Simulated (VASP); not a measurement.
# YZnC with revPBE: from relaxation to properties

What structure does YZnC take at this level, and what are its properties? The steps: relaxing cell and atoms (revPBE), second relaxation, density, ELF and potential (revPBE), band structure (revPBE), total and projected DOS (revPBE), core-level energies (revPBE), band structure (revPBE + SOC), bands along the symmetry lines (revPBE), changed input and ionic relaxation at fixed cell (revPBE), changed input. The cell is invented: it takes the structure of a Materials Project entry for YCoC (space group 123 there), with some of its atoms replaced by other elements, volume scaled by an estimate. It may not be a known or stable phase. Left out of this account: 1 further run (elastic: elastic constants of a metal on too coarse a mesh). The atoms of the start are displaced at random from the sites of a P4/mmm cell.

Program: VASP 6.6.1. Level of theory: revPBE; plane waves and PAW (Y_sv, Zn, C), in the first sound run; inputs show where later runs differ. Results are calculated unless marked as measured.

## Step 1: The structure

Before any relaxation, the start is as follows. It takes space group Pm (No. 6, monoclinic). That holds within 0.01 Å; VASP, at its tighter tolerance, finds 1 operation. Conventional cell: a = 3.765 Å, b = 3.819 Å, c = 3.765 Å, α = 90.00°, β = 90.00°, γ = 90.00°. Y has 4 C at 2.65 to 2.67 Å nearest. Zn has 2 C at 1.90 to 1.92 Å nearest. Nearest to C lie 2 Zn at 1.90 to 1.92 Å and 4 Y at 2.65 to 2.67 Å. It derives from YCoC. it takes the structure of a Materials Project entry for YCoC (space group 123 there), with some of its atoms replaced by other elements, volume scaled by an estimate. Farther neighbours are not listed. That group holds within 0.01 Å; judged at 0.001 Å it is P1 (No. 1).

Structure file:

```cif
data_structure
_symmetry_space_group_name_H-M 'P 1'
_symmetry_Int_Tables_number 1
_cell_length_a 3.7647
_cell_length_b 3.7647
_cell_length_c 3.8187
_cell_angle_alpha 90.000
_cell_angle_beta 90.000
_cell_angle_gamma 90.000
_cell_volume 54.12
loop_
_atom_site_label
_atom_site_type_symbol
_atom_site_fract_x
_atom_site_fract_y
_atom_site_fract_z
_atom_site_occupancy
Y1 Y 0.99526 0.00248 0.00006 1
Zn2 Zn 0.50536 0.49723 0.50110 1
C3 C 0.49646 0.49906 0.99922 1
```

## Step 2: Relaxing cell and atoms (revPBE)

Properties are meant for the cell that this level of theory prefers, so cell and atoms are relaxed first (ISIF = 3) until forces and stress are small; EDIFFG sets the threshold. revPBE by itself binds more weakly than PBE and expands cells; dispersion terms fitted to it are the larger for that.

Input file INCAR:

```
SYSTEM = YZnC
PREC = Accurate
ENCUT = 520
EDIFF = 1E-06
NELM = 100
ISMEAR = -1
SIGMA = 0.05
LREAL = .FALSE.
ALGO = Normal
GGA = RE
NBANDS = 19
LORBIT = 11
LWAVE = .FALSE.
LCHARG = .FALSE.
IBRION = 2
NSW = 60
ISIF = 3
EDIFFG = -0.01
```

Input file POSCAR:

```
YZnC
1.0
    3.7646750000      0.0000000000      0.0000000000
    0.0000000000      3.7646750000      0.0000000000
    0.0000000000      0.0000000000      3.8186780000
Y Zn C
1 1 1
Direct
   -0.0047390000      0.0024760000      0.0000580000
    0.5053610000      0.4972350000      0.5010980000
    0.4964600000      0.4990570000     -0.0007760000
```

Input file KPOINTS:

```
Automatic mesh
0
Gamma
5 5 5
0 0 0
```

PAW data sets: Y_sv, Zn and C (PBE family, release 64).

The run is started by

```console
$ mpirun -np 1 vasp_std
```

Output:

```text
[banner, memory and clock lines left out]
running    1 mpi-ranks, on    1 nodes
 distrk:  each k-point on    1 cores,    1 groups
 distr:  one band on    1 cores,    1 groups

 POSCAR found type information on POSCAR Y ZnC
 POSCAR found :  3 types and       3 ions
|                                                                             |
|               ----> ADVICE to this user running VASP <----                  |
|                                                                             |
|     You enforced a specific xc type in the INCAR file but a different       |
|     [... a line on the potential file left out ...]
|     I HOPE YOU KNOW WHAT YOU ARE DOING!                                     |
|                                                                             |

 LDA part: xc-table for (Slater+PW92), standard interpolation
 POSCAR, INCAR and KPOINTS ok, starting setup
 FFT: planning ... GRIDC
 FFT: planning ... GRID_SOFT
 FFT: planning ... GRID
 WAVECAR not read
 entering main loop
       N       E                     dE             d eps       ncg     rms          rms(c)
DAV:   1     0.150371778873E+03    0.15037E+03   -0.13607E+04  2394   0.162E+03
DAV:   2    -0.732268263973E+01   -0.15769E+03   -0.15298E+03  2494   0.342E+02
DAV:   3    -0.192405831364E+02   -0.11918E+02   -0.11735E+02  2844   0.857E+01
DAV:   4    -0.197128249743E+02   -0.47224E+00   -0.47030E+00  3623   0.144E+01
DAV:   5    -0.197190736343E+02   -0.62487E-02   -0.62407E-02  3045   0.161E+00    0.238E+01
DAV:   6    -0.158565820999E+02    0.38625E+01   -0.21940E+01  3806   0.603E+01    0.227E+01
DAV:   7    -0.158801517912E+02   -0.23570E-01   -0.18712E+00  2949   0.112E+01    0.154E+01
DAV:   8    -0.159241199584E+02   -0.43968E-01   -0.11308E+00  2913   0.506E+00    0.316E+00
DAV:   9    -0.158414634896E+02    0.82656E-01   -0.45444E-01  3211   0.330E+00    0.617E-01
DAV:  10    -0.158423714398E+02   -0.90795E-03   -0.25532E-02  2970   0.114E+00    0.368E-01
DAV:  11    -0.158419497846E+02    0.42166E-03   -0.71861E-03  3150   0.721E-01    0.818E-02
DAV:  12    -0.158418664707E+02    0.83314E-04   -0.12507E-03  3195   0.267E-01    0.412E-02
DAV:  13    -0.158418601582E+02    0.63125E-05   -0.14827E-04  3071   0.770E-02    0.214E-02
DAV:  14    -0.158418622096E+02   -0.20514E-05   -0.10069E-05  2898   0.265E-02    0.160E-02
DAV:  15    -0.158418609183E+02    0.12913E-05   -0.30125E-06  2214   0.846E-03    0.332E-03
DAV:  16    -0.158418607299E+02    0.18844E-06   -0.70505E-07  1413   0.733E-03
   1 F= -.15841861E+02 E0= -.15836203E+02  d E =-.158419E+02
 curvature:   0.00 expect dE= 0.000E+00 dE for cont linesearch  0.000E+00
 trial: gam= 0.00000 g(F)=  0.346E-02 g(S)=  0.328E+00 ort = 0.000E+00 (trialstep = 0.100E+01)
 search vector abs. value=  0.332E+00
 bond charge predicted
       N       E                     dE             d eps       ncg     rms          rms(c)
DAV:   1    -0.177834792949E+02   -0.19416E+01   -0.42299E+01  2643   0.673E+01    0.129E+01
DAV:   2    -0.164500598925E+02    0.13334E+01   -0.10718E+01  2751   0.620E+01    0.569E+00
DAV:   3    -0.160912601779E+02    0.35880E+00   -0.13601E+00  2926   0.186E+01    0.270E+00
DAV:   4    -0.160033724716E+02    0.87888E-01   -0.34074E-01  3933   0.441E+00    0.125E+00
DAV:   5    -0.160038115851E+02   -0.43911E-03   -0.17799E-02  3031   0.122E+00    0.947E-01
DAV:   6    -0.160050809793E+02   -0.12694E-02   -0.89078E-03  3824   0.126E+00    0.321E-01
DAV:   7    -0.160051584180E+02   -0.77439E-04   -0.11020E-03  2625   0.268E-01    0.293E-01
DAV:   8    -0.160051414160E+02    0.17002E-04   -0.12051E-04  2816   0.925E-02    0.113E-01
DAV:   9    -0.160051239346E+02    0.17481E-04   -0.66405E-05  3084   0.134E-01    0.897E-03
DAV:  10    -0.160051241416E+02   -0.20693E-06   -0.39750E-06  2917   0.141E-02
   2 F= -.16005124E+02 E0= -.15996814E+02  d E =-.163263E+00
[... from here on, the cycles between the ionic steps are left out ...]
   3 F= -.16005307E+02 E0= -.15997227E+02  d E =-.163446E+00
   4 F= -.16005282E+02 E0= -.15997368E+02  d E =-.163421E+00
   5 F= -.16006638E+02 E0= -.15998315E+02  d E =-.135588E-02
   6 F= -.16006820E+02 E0= -.15998599E+02  d E =-.153830E-02
   7 F= -.16007248E+02 E0= -.15998804E+02  d E =-.427284E-03
   8 F= -.16007376E+02 E0= -.15998733E+02  d E =-.555811E-03
   9 F= -.16007522E+02 E0= -.15998940E+02  d E =-.145695E-03
  10 F= -.16007532E+02 E0= -.15998972E+02  d E =-.156282E-03
  11 F= -.16007630E+02 E0= -.15999186E+02  d E =-.975351E-04
  12 F= -.16007631E+02 E0= -.15999201E+02  d E =-.987564E-04
  13 F= -.16007672E+02 E0= -.15999225E+02  d E =-.410468E-04
  14 F= -.16007711E+02 E0= -.15999233E+02  d E =-.798863E-04
  15 F= -.16007731E+02 E0= -.15999239E+02  d E =-.197565E-04
 ZBRENT: can't locate minimum, use default step
 trial-energy change:   -0.000020  1 .order   -0.000019   -0.000022   -0.000017
 step:   1.0003(harm=  1.1023)  dis= 0.00301  next Energy=   -16.007759 (dE=-0.481E-04)
 bond charge predicted
       N       E                     dE             d eps       ncg     rms          rms(c)
DAV:   1    -0.160077596454E+02   -0.27988E-04   -0.36672E-02  2409   0.133E+00    0.535E-02
DAV:   2    -0.160077658808E+02   -0.62355E-05   -0.28444E-04  3130   0.135E-01    0.288E-02
DAV:   3    -0.160077579955E+02    0.78853E-05   -0.25417E-05  3160   0.366E-02    0.825E-03
DAV:   4    -0.160077580033E+02   -0.77698E-08   -0.36999E-06  2585   0.163E-02
  16 F= -.16007758E+02 E0= -.15999232E+02  d E =-.469641E-04
 curvature:  -2.50 expect dE=-0.114E-04 dE for cont linesearch -0.906E-07
 trial: gam= 0.00278 g(F)=  0.108E-05 g(S)=  0.348E-05 ort = 0.382E-05 (trialstep = 0.400E+00)
 search vector abs. value=  0.458E-05
 reached required accuracy - stopping structural energy minimisation
```

Elapsed: 10 min, on 1 MPI rank of AMD EPYC 7R43, shared host; peak memory 0.19 GiB.

Lines that name or quote the potential files are left out of all logs, and their timing lines are given in words.

OUTCAR, selected parts (step 2):

```text
ion  position               nearest neighbor table
   1  0.995  0.002  0.000-   3 2.65   3 2.66   3 2.67   3 2.67   2 3.24   2 3.25   2 3.26   2 3.27
                             2 3.28   2 3.29   2 3.31   2 3.31
   2  0.505  0.497  0.501-   3 1.90   3 1.92   1 3.24   1 3.25   1 3.26   1 3.27   1 3.28   1 3.29
                             1 3.31   1 3.31
   3  0.496  0.499  0.999-   2 1.90   2 1.92   1 2.65   1 2.66   1 2.67   1 2.67

  LATTYP: Found a simple tetragonal cell.
 ALAT       =     3.7646750000
 C/A-ratio  =     1.0143446645

 Subroutine GETGRP returns: Found  1 space group operations
 (whereof  1 operations were pure point group operations)

The static configuration has the point symmetry C_1 .

 Found     63 irreducible k-points:

   k-points           NKPTS =     63   k-points in BZ     NKDIM =     63   number of bands    NBANDS=     19

   dimension x,y,z NGX =    28 NGY =   28 NGZ =   28
   dimension x,y,z NGXF=    56 NGYF=   56 NGZF=   56

   ENCUT  =  520.0 eV  38.22 Ry    6.18 a.u.   7.00  7.00  7.10*2*pi/ulx,y,z

   NELECT =      27.0000    total number of electrons

 k-points in reciprocal lattice and weights: Automatic mesh
   0.00000000  0.00000000  0.00000000       0.008
   0.20000000  0.00000000  0.00000000       0.016
   0.00000000  0.20000000  0.00000000       0.016
   0.40000000  0.00000000  0.00000000       0.016
   0.00000000  0.40000000  0.00000000       0.016
   0.20000000  0.20000000  0.00000000       0.016
  -0.20000000  0.20000000  0.00000000       0.016
   0.40000000  0.20000000  0.00000000       0.016
  -0.20000000  0.40000000  0.00000000       0.016
[...]
-0.40000000 -0.40000000  0.40000000       0.016
   0.40000000 -0.40000000  0.40000000       0.016

 average (electrostatic) potential at core
       1 -36.5648       2 -36.2599       3 -50.6614

 E-fermi :   3.4847

 k-point     1 :       0.0000    0.0000    0.0000
  band No.  band energies     occupation
    ...
     10      -3.5936      2.00000
     11       0.9509      2.00000
     12       1.3283      2.00000
     13       3.2136      1.99121
     14       3.2143      1.99108
     15       4.0945      0.00001
     16       7.8877      0.00000
     17       7.8884      0.00000
     18       8.0015      0.00000
     19       8.8993      0.00000

 k-point     2 :       0.2000    0.0000    0.0000
  band No.  band energies     occupation
    ...
     10      -3.4914      2.00000
     11       0.8398      2.00000
     12       1.1388      2.00000
     13       2.0025      2.00000
     14       2.3965      2.00000
     15       5.5427      0.00000
     16       7.5260      0.00000
     17       7.8934      0.00000
     18       7.9748      0.00000
     19       9.4803      0.00000

 k-point     3 :       0.0000    0.2000    0.0000
  band No.  band energies     occupation
    ...
     10      -3.4914      2.00000
     11       0.8397      2.00000
     12       1.1385      2.00000
     13       2.0023      2.00000
     14       2.3974      2.00000
     15       5.5425      0.00000
     16       7.5250      0.00000
     17       7.8933      0.00000
     18       7.9753      0.00000
     19       9.4803      0.00000

  Total       -0.0060643     -0.0091614     -0.0095034      0.0015843     -0.0000977      0.0002681
  in kB       -0.1896272     -0.2864695     -0.2971655      0.0495402     -0.0030559      0.0083846
  external PRESSURE =      -0.2577541 kB  Pullay stress =       0.0000000 kB

  energy-cutoff  :      520.00
  volume of cell :       51.24
      direct lattice vectors                 reciprocal lattice vectors
     3.598009253 -0.000104632 -0.000058508     0.277931470  0.000008080  0.000003131
    -0.000104608  3.598352125  0.000014053     0.000008082  0.277904987 -0.000000973
    -0.000044584  0.000013854  3.957546660     0.000004109 -0.000000987  0.252681797

 POSITION                                       TOTAL-FORCE (eV/Angst)
 -----------------------------------------------------------------------------------
      3.59410      3.59705      0.00037         0.002000     -0.001689      0.000768
      1.79612      1.79730      1.97923        -0.001744      0.000805      0.001854
      1.79507      1.79771      0.00059        -0.000256      0.000884     -0.002622
 -----------------------------------------------------------------------------------
    total drift:                               -0.000907     -0.000064      0.000220

  FREE ENERGIE OF THE ION-ELECTRON SYSTEM (eV)
  ---------------------------------------------------
  free  energy   TOTEN  =       -16.0077580033 eV

  energy  without entropy=      -15.9907069473  energy(sigma->0) =      -15.99923248

 reached required accuracy - stopping structural energy minimisation

 total charge
# of ion       s       p       d       f       tot
--------------------------------------------------
    1        2.182   6.423   0.988   0.049   9.642
    2        0.601   0.568   9.718   0.000  10.887
    3        0.867   1.445   0.000   0.000   2.312
--------------------------------------------------
tot          3.650   8.436  10.706   0.049  22.840

[... 3 further parts left out ...]
```

This run has no spin polarisation. Its electron count is odd, so without a moment it is a metal by construction. The k-mesh is coarse for a metal. The PAW data sets were made with PBE, which is usual practice but a small mismatch for other functionals.

The steps of the relaxation:

```csv
step,energy less that of the first step (eV),largest force (eV/Å),pressure (GPa),volume (Å³)
1,0.0000,0.1854,-3.57,54.12
2,-0.1633,0.1831,0.63,50.92
3,-0.1634,0.1766,0.48,51.01
4,-0.1634,0.1720,0.32,51.08
5,-0.1648,0.1193,-0.21,51.33
6,-0.1650,0.0661,-0.04,51.27
7,-0.1654,0.0421,-0.08,51.27
8,-0.1655,0.0314,-0.10,51.28
9,-0.1657,0.0209,0.08,51.19
10,-0.1657,0.0185,0.14,51.17
11,-0.1658,0.0197,-0.04,51.23
12,-0.1658,0.0200,-0.02,51.24
13,-0.1658,0.0161,0.00,51.24
14,-0.1659,0.0295,0.01,51.23
15,-0.1659,0.0226,0.02,51.23
16,-0.1659,0.0028,-0.03,51.24
```

```csv
cell as run,before,after,change
a (Å),3.765,3.598,-4.4 %
b (Å),3.765,3.598,-4.4 %
c (Å),3.819,3.958,+3.6 %
volume (Å³/atom),18.04,17.08,-5.3 %
```

The atoms that moved most (Å, as changes of fractional coordinates times the final cell):

```csv
atom,dx,dy,dz,length
Zn2,-0.022,0.008,-0.004,0.024
Y1,0.013,-0.010,0.000,0.017
C3,0.009,0.002,0.004,0.010
```

Final coordinates:

```
Y Zn C
1.0
     3.59801   -0.00010   -0.00006
    -0.00010    3.59835    0.00001
    -0.00004    0.00001    3.95755
Y Zn C
1 1 1
Cartesian
  -0.0038 -0.0012 0.0004
  1.7961 1.7973 1.9792
  1.7951 1.7977 0.0006
```

Numbers from this step:

- electrons: 27
- bands: 19
- irreducible k-points: 63
- symmetry operations: 1
- free energy (TOTEN): -16.01 eV
- energy at zero smearing: -16.00 eV
- Fermi energy: 3.485 eV
- pressure: -0.02578 GPa
- metallic: yes
- SCF cycles over all ionic steps: 98

It ends with a largest force of 0.003 eV/Å and a pressure of -0.03 GPa.

(Part 1 of 4 ends here.)

[Lines on the potential files, build, host, timing and source positions are cut from VASP's logs without a mark.]

[Logs are printed without paths, hosts, clocks, repeated set-up lines and the standing remarks that a program may print on its own settings, such as how far it seeks lower states.]

[Hosts, paths, dates, database ids (printed as entryN), source tags and the programs' standing remarks are cut or masked in the printed files.]

[A measured line is paired with the nearest computed mode of its activity, which favours agreement.]

[In band tables of VASP the shares of atoms and orbitals are scaled to a sum of 1 inside the atoms' spheres.]
